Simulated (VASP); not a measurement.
# OsO (P6/mmm) in VASP: settings compared

Aim: see how the results for OsO move with the level of theory and the settings. Levels: PBE, LDA. Tasks: relaxation of cell and atoms.

Program: VASP 6.6.1. These are calculated values, not measurements. Logs are shortened: lines on timing, memory, paths and dates and some standing lists are left out, and cuts for length are marked.

### 1 The crystal as given

Symmetry: P6/mmm, No. 191, hexagonal system. The conventional cell has a = 3.321 Å, b = 3.321 Å, c = 4.659 Å, α = 90.00°, β = 90.00°, γ = 120.00°. Os (site symmetry 6/mmm) is surrounded by 2 O at 2.33 Å. O (site symmetry 6/mmm) is surrounded by 2 Os at 2.33 Å.

The cell was built by a generator and needn't be a form met in nature.

### 2 Relaxation of cell and atoms, PBE

INCAR reads:

```
SYSTEM = OsO
ALGO = Normal
EDIFF = 1E-7
EDIFFG = -0.02
ENCUT = 600
GGA = PE
IBRION = 2
ISIF = 3
ISMEAR = 0
LASPH = .TRUE.
LCHARG = .FALSE.
LREAL = .FALSE.
LWAVE = .FALSE.
NELM = 80
NSW = 60
PREC = Accurate
SIGMA = 0.05
```

KPOINTS reads:

```
k-points
0
G
  9 9 6
  0 0 0
```

POSCAR reads:

```
OsO
1.0
    3.3211167600      0.0000000000      0.0000000000
   -1.6605583800      2.8761714800      0.0000000000
    0.0000000000      0.0000000000      4.6590329000
Os O
1 1
Direct
    0.0000000000      0.0000000000      0.5000000000
    0.0000000000      0.0000000000      0.0000000000
```

Potentials or basis: VASP PAW PBE potentials, release 64 (Os, O).

Launch:

```sh
> cat potpaw_PBE.64/Os/POTCAR potpaw_PBE.64/O/POTCAR > POTCAR
> mpirun -np 1 vasp_std > vasp.out
```

OUTCAR:

```text
SYSTEM = OsO
   EDIFF = 1E-7
   EDIFFG = -0.02
   ENCUT = 600
   GGA = PE
   IBRION = 2
   ISIF = 3
   ISMEAR = 0
   LASPH = .TRUE.
   LREAL = .FALSE.
   NELM = 80
   NSW = 60
   PREC = Accurate

 ion  position               nearest neighbor table
   1  0.000  0.000  0.500-   2 2.33   2 2.33
   2  0.000  0.000  0.000-   1 2.33   1 2.33

  LATTYP: Found a hexagonal cell.
 ALAT       =     3.3211167600
 C/A-ratio  =     1.4028512807

  Lattice vectors:

 A1 = (   3.3211167600,   0.0000000000,   0.0000000000)
 A2 = (  -1.6605583800,   2.8761714800,   0.0000000000)
 A3 = (   0.0000000000,   0.0000000000,   4.6590329000)

Analysis of symmetry for initial positions (statically):
=====================================================================
 Subroutine PRICEL returns:
 Original cell was already a primitive cell.

 Routine SETGRP: Setting up the symmetry group for a
 hexagonal supercell.

 Subroutine GETGRP returns: Found 24 space group operations
 (whereof 24 operations were pure point group operations)
 out of a pool of 24 trial point group operations.

The static configuration has the point symmetry D_6h.

Analysis of symmetry for dynamics (positions and initial velocities):
=====================================================================
 Subroutine PRICEL returns:
 Original cell was already a primitive cell.

 Routine SETGRP: Setting up the symmetry group for a
 hexagonal supercell.

 Subroutine GETGRP returns: Found 24 space group operations
 (whereof 24 operations were pure point group operations)
 out of a pool of 24 trial point group operations.

The dynamic configuration has the point symmetry D_6h.

 Subroutine INISYM returns: Found 24 space group operations
 (whereof 24 operations are pure point group operations),
 and found     1 'primitive' translations

----------------------------------------------------------------------------------------

                                     Primitive cell

  volume of cell :      44.5036

  direct lattice vectors                    reciprocal lattice vectors
     3.321116760  0.000000000  0.000000000     0.301103536  0.173842208  0.000000000
    -1.660558380  2.876171480  0.000000000     0.000000000  0.347684416  0.000000000
     0.000000000  0.000000000  4.659032900     0.000000000  0.000000000  0.214636819

  length of vectors
     3.321116760  3.321116757  4.659032900     0.347684415  0.347684416  0.214636819

  position of ions in fractional coordinates (direct lattice)
     0.000000000  0.000000000  0.500000000
     0.000000000  0.000000000  0.000000000

  ion indices of the primitive-cell ions
   primitive index   ion index
                 1           1
                 2           2

----------------------------------------------------------------------------------------

 KPOINTS: k-points

Automatic generation of k-mesh.
 Grid dimensions read from file:
 generate k-points for:    9    9    6

 Generating k-lattice:

  Cartesian coordinates                     Fractional coordinates (reciprocal lattice)
     0.033455948  0.019315801  0.000000000     0.111111111  0.000000000  0.000000000
     0.000000000  0.038631602  0.000000000     0.000000000  0.111111111  0.000000000
     0.000000000  0.000000000  0.035772803     0.000000000  0.000000000  0.166666667

  Length of vectors
     0.038631602  0.038631602  0.035772803

  Shift w.r.t. Gamma in fractional coordinates (k-lattice)
     0.000000000  0.000000000  0.000000000

 Subroutine IBZKPT returns following result:
 ===========================================

 Found     48 irreducible k-points:

 Following reciprocal coordinates:
            Coordinates               Weight
  0.000000  0.000000  0.000000      1.000000
  0.111111 -0.000000  0.000000      6.000000
  0.222222  0.000000  0.000000      6.000000
  0.333333  0.000000  0.000000      6.000000
  0.444444  0.000000  0.000000      6.000000
  0.111111  0.111111  0.000000      6.000000
[... 16 lines left out ...]
  0.333333  0.222222  0.166667     24.000000
  0.333333  0.333333  0.166667      4.000000
 [... further k-points ...]
   k-points           NKPTS =     48   k-points in BZ     NKDIM =     48   number of bands    NBANDS=     11
   number of dos      NEDOS =    301   number of ions     NIONS =      2
   total plane-waves  NPLWV =  31360
   dimension x,y,z NGX =    28 NGY =   28 NGZ =   40
   dimension x,y,z NGXF=    56 NGYF=   56 NGZF=   80
   ions per type =               1   1
   NGX,Y,Z   is equivalent  to a cutoff of  14.02, 14.02, 14.27 a.u.
   NGXF,Y,Z  is equivalent  to a cutoff of  28.03, 28.03, 28.55 a.u.
 SYSTEM =  OsO
   PREC   = accura    normal or accurate (medium, high low for compatibility)
   ISTART =      0    job   : 0-new  1-cont  2-samecut
   ICHARG =      2    charge: 1-file 2-atom 10-const
   ISPIN  =      1    spin polarized calculation?
   LNONCOLLINEAR =      F non collinear calculations
   LSORBIT =      F    spin-orbit coupling
   LASPH  =      T    aspherical Exc in radial PAW
   ENCUT  =  600.0 eV  44.10 Ry    6.64 a.u.   6.63  6.63  9.31*2*pi/ulx,y,z
   NELM   =     80;   NELMIN=  2; NELMDL= -5     # of ELM steps
   EDIFF  = 0.1E-06   stopping-criterion for ELM
   LREAL  =      F    real-space projection
   EDIFFG = -.2E-01   stopping-criterion for IOM
   NSW    =     60    number of steps for IOM
   IBRION =      2    ionic relax: 0-MD 1-quasi-New 2-CG
   NFREE  =      1    steps in history (QN), initial steepest desc. (CG)
   ISIF   =      3    stress and relaxation
   ISYM   =      2    0-nonsym 1-usesym 2-fastsym
   POTIM  = 0.5000    time-step for ionic-motion
   TEBEG  =    0.0;   TEEND  =   0.0 temperature during run
   PSTRESS=    0.0 pullay stress
   NELECT =      14.0000    total number of electrons
   NUPDOWN=      -1.0000    fix difference up-down
   EMIN   =  10.00;   EMAX   =-10.00  energy-range for DOS
   EFERMI =   0.00;   METHOD = LEGACY
   ISMEAR =     0;   SIGMA  =   0.05  broadening in eV -4-tet -1-fermi 0-gaus
   EFERMI_NEDOS =   21; number of points for ismear=-14 and -15
   IALGO  =     38    algorithm
   IMIX   =      4    mixing-type and parameters
     AMIX     =   0.40;   BMIX     =  1.00
     AMIX_MAG =   1.60;   BMIX_MAG =  1.00
  volume/ion in A,a.u.               =      22.25       150.16
  Fermi-wavevector in a.u.,A,eV,Ry     =   1.113404  2.104028 16.866701  1.239668
  Thomas-Fermi vector in A             =   2.249988
   LORBIT       =      0    0 simple, 1 ext, 2 COOP (PROOUT), +10 PAW based schemes
   GGA     = PE    functional components
   LHFCALC =     F    Hartree Fock is set to
   AEXX    =    0.0000 exact exchange contribution
   IVDW    =     0    specifies the selected vdW correction
   LEPSILON=     F    determine dielectric tensor
   LRPA    =     F    only Hartree local field effects (RPA)
 conjugate gradient relaxation of ions
 non-spin polarized calculation
 Gauss-broadening in eV      SIGMA  =   0.05
  energy-cutoff  :      600.00
  volume of cell :       44.50
 maximum number of plane-waves:      1507
 NGX is ok and might be reduce to    28
   NGX = 13   NGY = 13   NGZ = 19

--------------------------------------- Ionic step        1  -------------------------------------------

 number of electron      14.0000002 magnetization

 Free energy of the ion-electron system (eV)
  ---------------------------------------------------
  ext. energy  EPLUGINS =         0.00000000
  ---------------------------------------------------
  free energy    TOTEN  =       -12.03165013 eV

  energy without entropy =      -12.02606609  energy(sigma->0) =      -12.02885811

 E-fermi :  -0.0092     XC(G=0):  -9.3268

 val. band max:       -0.0333837705   @ k =   0.4444   0.0000   0.1667
 cond. band min:       0.0032257193   @ k =   0.2222   0.1111   0.1667
 fundamental gap:      0.0366094898
 Fermi energy:        -0.0092099580

 k-point     1 :       0.0000    0.0000    0.0000
  band No.  band energies     occupation
      1     -16.8001      2.00000
      2      -3.9503      2.00000
      3      -3.0202      2.00000
      4      -0.9749      2.00000
      5      -0.9749      2.00000
      6      -0.8345      2.00000
      7      -0.8345      2.00000
      8      -0.1600      1.99998
      9      -0.1600      1.99998
     10       0.3849      0.00000
     11       7.5627      0.00000
[... 1448 lines left out ...]
 k-point    24 :       0.3333    0.3333    0.1667
  band No.  band energies     occupation
      1     -16.4085      2.00000
      2      -2.4144      2.00000
      3      -1.8838      2.00000
      4      -1.8838      2.00000
      5       1.9248      2.00000
      6       1.9248      2.00000
      7       3.2358      2.00000
      8       3.2358      2.00000
      9       5.8324      0.00000
     10      11.3478      0.00000
     11      11.3478      0.00000

 [... further k-points ...]

[... ionic steps 4 to 8 ...]

--------------------------------------- Ionic step        9  -------------------------------------------

 number of electron      13.9999998 magnetization

------------------------ aborting loop because EDIFF is reached ----------------------------------------

  FORCE on cell =-STRESS in cart. coord.  units (eV):
  Direction    XX          YY          ZZ          XY          YZ          ZX
  --------------------------------------------------------------------------------------
  -------------------------------------------------------------------------------------
  Total        0.0533010      0.0533010      0.8129556      0.0000000     -0.0000000      0.0000000
  in kB        3.4372877      3.4372877     52.4261094      0.0000000     -0.0000000      0.0000000
  external PRESSURE =      19.7668949 kB  Pullay stress =       0.0000000 kB
[... 57 lines left out ...]
  energy  without entropy=      -17.0835356568  energy(sigma->0) =      -17.08488967

--------------------------------------- Ionic step       11  -------------------------------------------

 number of electron      13.9999998 magnetization

 Free energy of the ion-electron system (eV)
  ---------------------------------------------------
  ext. energy  EPLUGINS =         0.00000000
  ---------------------------------------------------
  free energy    TOTEN  =       -17.10908951 eV

  energy without entropy =      -17.10704957  energy(sigma->0) =      -17.10806954

 E-fermi :   6.0748     XC(G=0): -12.2744

 val. band max:        6.0591536865   @ k =   0.2222   0.1111   0.1667
 cond. band min:       6.0764569682   @ k =   0.3333   0.0000   0.1667
 fundamental gap:      0.0173032816
 Fermi energy:         6.0748309006

 k-point     1 :       0.0000    0.0000    0.0000
  band No.  band energies     occupation
      1     -15.1599      2.00000
      2      -1.3698      2.00000
      3       0.5557      2.00000
      4       3.1506      2.00000
      5       3.1506      2.00000
      6       3.6414      2.00000
      7       3.6414      2.00000
      8       5.7398      2.00000
      9       5.7398      2.00000
     10      10.1780      0.00000
     11      14.6164      0.00000
[... 351 lines left out ...]
  FREE ENERGIE OF THE ION-ELECTRON SYSTEM (eV)
  ---------------------------------------------------
  free  energy   TOTEN  =       -17.1090895051 eV

  energy  without entropy=      -17.1070495697  energy(sigma->0) =      -17.10806954

 reached required accuracy - stopping structural energy minimisation
```

It took 2.5 min on 1 thread of Intel Xeon 6975P-C (Granite Rapids), shared host; peak memory 0.22 GiB.

What came out:

```
Free energy                            : -17.1091 eV
Relaxed volume                         : 12.48 Å³/atom
Relaxed cell                           : a = 2.791 Å, b = 2.791 Å, c = 3.699 Å, α = 90.00°, β = 90.00°, γ = 120.00°
Space group after relaxing (to 0.05 Å) : P6/mmm (No. 191)
Energy gained by relaxing              : 2538.7 meV/atom
Ionic steps                            : 11
Pressure after relaxing                : -0.1 GPa
Band gap on the k mesh                 : none (metal or under the smearing width)
```

The path:
```
step  energy change (eV)  largest force (eV/Å)  pressure (GPa)  volume (Å³)
   1              0.0000                0.0000          -40.15        44.50
   2             79.9813                0.0000         1558.43        15.71
   3             -0.6909                0.0000          -41.86        42.62
   4             -1.3632                0.0000          -43.05        40.87
   5             -2.9258                0.0000           58.53        26.92
   6             -3.6563                0.0000          -37.57        34.76
   7             -4.4042                0.0000          -11.63        30.72
   8             -5.0697                0.0000            4.87        24.43
   9             -5.0761                0.0000            1.98        24.84
  10             -5.0546                0.0000           -7.89        25.44
  11             -5.0774                0.0000           -0.06        24.96
```

Final structure:
```yaml
crystal:
  lattice:
    - [2.79122, 0.00000, 0.00000]
    - [-1.39561, 2.41727, 0.00000]
    - [0.00000, 0.00000, 3.69877]
  atoms:
    - { symbol: Os, position: [0.00000, 0.00000, 0.50000] }
    - { symbol: O, position: [0.00000, 0.00000, 0.00000] }
```

Caveat: the volume moved by over 15 % at a fixed basis, so the end points are rough. Spin-orbit coupling is left out, which matters for the levels of Os.

### 3 Relaxation of cell and atoms, LDA

INCAR reads:

```
ALGO = Fast
EDIFF = 1E-6
EDIFFG = -0.02
ENCUT = 600
IBRION = 2
ISIF = 3
ISMEAR = 0
LASPH = True
LCHARG = False
LREAL = False
LWAVE = False
NELM = 60
NSW = 60
PREC = Accurate
SIGMA = 0.05
```

KPOINTS reads:

```
k-points
0
Gamma
  9 9 6
```

POSCAR is that of step 2.

Potentials or basis: VASP PAW LDA potentials, release 64 (Os, O).

Launch:

```sh
> cat potpaw_LDA.64/Os/POTCAR potpaw_LDA.64/O/POTCAR > POTCAR
> mpirun -np 1 vasp_std > vasp.out
```

Wall time 2.5 min (1 thread of Intel Xeon 6975P-C (Granite Rapids), shared host); peak memory 0.2 GiB.

The run converged. Its results:

- Free energy: -19.3747 eV
- Relaxed volume: 11.82 Å³/atom
- Relaxed cell: a = 2.732 Å, b = 2.732 Å, c = 3.657 Å, α = 90.00°, β = 90.00°, γ = 120.00°
- Space group after relaxing (to 0.05 Å): P6/mmm (No. 191)
- Energy gained by relaxing: 3106.5 meV/atom
- Ionic steps: 14
- Pressure after relaxing: 0.1 GPa
- Band gap on the k mesh: none (metal or under the smearing width)

Stress tensor (GPa, compression positive):
```
 0.23  0.00  0.00
 0.00  0.23  0.00
 0.00  0.00 -0.20
```

The path:
| step | energy change (eV) | largest force (eV/Å) | pressure (GPa) | volume (Å³) |
| --- | --- | --- | --- | --- |
| 1 | 0.0000 | 0.0000 | -45.36 | 44.50 |
| 2 | 132.6335 | 0.0000 | 2272.76 | 13.16 |
| 3 | -1.0268 | 0.0000 | -48.14 | 41.98 |
| 4 | -1.8020 | 0.0000 | -49.64 | 40.17 |
| 5 | -2.4042 | 0.0000 | 102.11 | 24.93 |
| 6 | -4.1927 | 0.0000 | -45.89 | 34.56 |
| 7 | -5.2903 | 0.0000 | -11.78 | 29.55 |
| 8 | -5.2970 | 0.0000 | -15.65 | 29.86 |
| 9 | -6.1839 | 0.0000 | 9.70 | 22.67 |
| 10 | -6.2112 | 0.0000 | 2.91 | 23.42 |
| 11 | -6.2123 | 0.0000 | 0.92 | 23.68 |
| 12 | -6.2123 | 0.0000 | 1.84 | 23.56 |
| 13 | -6.2017 | 0.0000 | -6.53 | 23.95 |
| 14 | -6.2131 | 0.0000 | 0.09 | 23.64 |

Final structure:
```
CELL_PARAMETERS angstrom
2.73210 0.00000 0.00000
-1.36605 2.36607 0.00000
0.00000 0.00000 3.65679
ATOMIC_POSITIONS crystal
Os 0.00000 0.00000 0.50000
O 0.00000 0.00000 0.00000
```

Levels at points of the mesh, in eV from the Fermi level:
```csv
k point,band 3,band 4,band 5,band 6,band 7,band 8,band 9,band 10,band 11
"(0.00, 0.00, 0.00)",-5.70,-2.97,-2.97,-2.64,-2.64,-0.29,-0.29,4.43,8.44
"(0.00, 0.00, 0.50)",-7.71,-4.69,-4.69,-2.58,-2.58,2.62,2.62,4.83,11.10
```

Caveat: the volume moved by over 15 % at a fixed basis, so the end points are rough.

### 4 For comparison

An earlier run on the cell as given: functional PBE; potentials or basis VASP PAW PBE potentials, release 64 (Os, O); cutoff 520 eV; k mesh 9 × 9 × 6; occupations fermi-dirac, width 0.05 eV; no spin polarisation.

- Pressure: -40.1 GPa
- Band gap on the k mesh: none (metal or under the smearing width)

### 5 Overview

| task | level | potentials or basis | cell | cutoff (eV) | smearing | gap on the mesh (eV) | pressure (GPa) | relaxed volume (Å³/atom) |
| --- | --- | --- | --- | --- | --- | --- | --- | --- |
| relaxation of cell and atoms | PBE | VASP PAW PBE potentials, release 64 (Os, O) | relaxed | 600 | gaussian 0.05 eV | none | -0.1 | 12.48 |
| relaxation of cell and atoms | LDA | VASP PAW LDA potentials, release 64 (Os, O) | relaxed | 600 | gaussian 0.05 eV | none | 0.1 | 11.82 |
| single point | PBE | VASP PAW PBE potentials, release 64 (Os, O) | as given | 520 | fermi-dirac 0.05 eV | none | -40.1 | - |

Alike in all rows: no spin polarisation; k mesh 9 × 9 × 6.

Caveats: the volume moved by over 15 % at a fixed basis, so the end points are rough (some runs); the pressure on the cell as given is tens of GPa (some runs).

Total energies depend on the potentials used, so only differences within one code and one set of settings carry meaning.
